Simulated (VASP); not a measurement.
Computed with PBE GGA, VASP's PBE PAW potentials (set 64) (plane waves; VASP 6.6.1).

VASP ran on this input.

POSCAR:
```
NaF
2.3751570
  0.0000000000   1.0000000000   1.0000000000
  1.0000000000   0.0000000000   1.0000000000
  1.0000000000   1.0000000000   0.0000000000
Na F
1 1
Cartesian
  0.0000000000   0.0000000000   0.0000000000
  1.0000000000   1.0000000000   1.0000000000
```

**KPOINTS**
```
K-points
0
G
 4 4 4
```

**INCAR**
```
! general
SYSTEM  = NaF
PREC    = Normal
ENCUT   = 500
LREAL   = .FALSE.
LASPH   = .TRUE.
NBANDS  = 701

! electronic loop
EDIFF   = 1E-8
NELM    = 1
ALGO    = Exact

! smearing
ISMEAR  = 0
SIGMA   = 0.01

! functional
GGA     = PE

! output
LWAVE   = .TRUE.
LCHARG  = .FALSE.

! other
LOPTICS = .TRUE.
```

POTCAR, in this order: Na_sv_GW F_GW_new (PBE.64 set). Program: vasp_std. Read from the step before: WAVECAR.

Output of the run:

### OSZICAR
```
       N       E                     dE             d eps       ncg     rms          rms(c)
DIA:   1    -0.106487424109E+02   -0.10649E+02    0.00000E+00     0   0.000E+00
   1 F= -.10648742E+02 E0= -.10648742E+02  d E =0.000000E+00
 imaginary and real dielectric function
```

### OUTCAR
```


 plasma frequency squared (from intraband transitions) (eV^2)
  --------------------------------------------------------------------------------------
       0.000       0.000       0.000
       0.000       0.000       0.000
       0.000       0.000       0.000

 plasma frequency squared (from interband transitions, int dw w eps(2)(w)) (eV^2)
  --------------------------------------------------------------------------------------
     794.822       0.000      -0.000      -0.000       0.000       0.000
      -0.000       0.000     794.822       0.000      -0.000       0.000
       0.000      -0.000      -0.000      -0.000     794.822       0.000
```
(Selected blocks of OUTCAR.)

### OUTCAR
```
 val. band max:       -2.1165164921   @ k =   0.0000   0.0000   0.0000

 cond. band min:       3.8186165516   @ k =   0.0000   0.0000   0.0000



 k-point     1 :       0.0000    0.0000    0.0000
  band No.  band energies     occupation
      1     -49.3940      2.00000
      2     -21.2929      2.00000
      3     -21.2928      2.00000
      4     -21.2928      2.00000
      5     -21.1585      2.00000
      6      -2.1181      2.00000
      7      -2.1165      2.00000
      8      -2.1165      2.00000
      9       3.8186      0.00000
     10      16.3341      0.00000
     11      16.3341      0.00000
     12      16.3341      0.00000
     13      19.0759      0.00000
     14      21.1304      0.00000
     15      21.1304      0.00000
     16      23.2983      0.00000
     17      23.2987      0.00000
     18      23.2987      0.00000
     19      30.1952      0.00000
     20      30.1958      0.00000
     21      30.1958      0.00000
     22      34.8526      0.00000
     23      43.5938      0.00000
     24      43.5938      0.00000
     25      43.5939      0.00000
     26      44.4615      0.00000
     27      47.9810      0.00000
     28      47.9810      0.00000
     29      48.7346      0.00000
     30      48.7346      0.00000
     31      48.7350      0.00000
     32      55.6365      0.00000
     33      55.6365      0.00000
     34      59.8072      0.00000
     35      59.8075      0.00000
     36      59.8075      0.00000
     37      61.5962      0.00000
     38      61.5962      0.00000
     39      61.5962      0.00000
     40      66.9974      0.00000
     41      66.9974      0.00000
     42      66.9975      0.00000
     43      68.0593      0.00000
     44      68.0594      0.00000
     45      68.0601      0.00000
     46      69.3561      0.00000
     47      69.3561      0.00000
     48      69.3561      0.00000
     49      69.5169      0.00000
     50      71.4548      0.00000
     51      71.4548      0.00000
     52      71.4549      0.00000
...
```

This step diagonalizes the Hamiltonian once, starting from the orbitals of the step before, to get many empty bands. It doesn't iterate to self-consistency, so total energies are better taken from a self-consistent run.

The compound is NaF in the rock salt structure. This cell is one point of a volume scan, at 1.08 of the reference volume. The k-mesh is coarse (spacing up to 0.57 per Å, 2π included), so the numbers may not be converged in it.
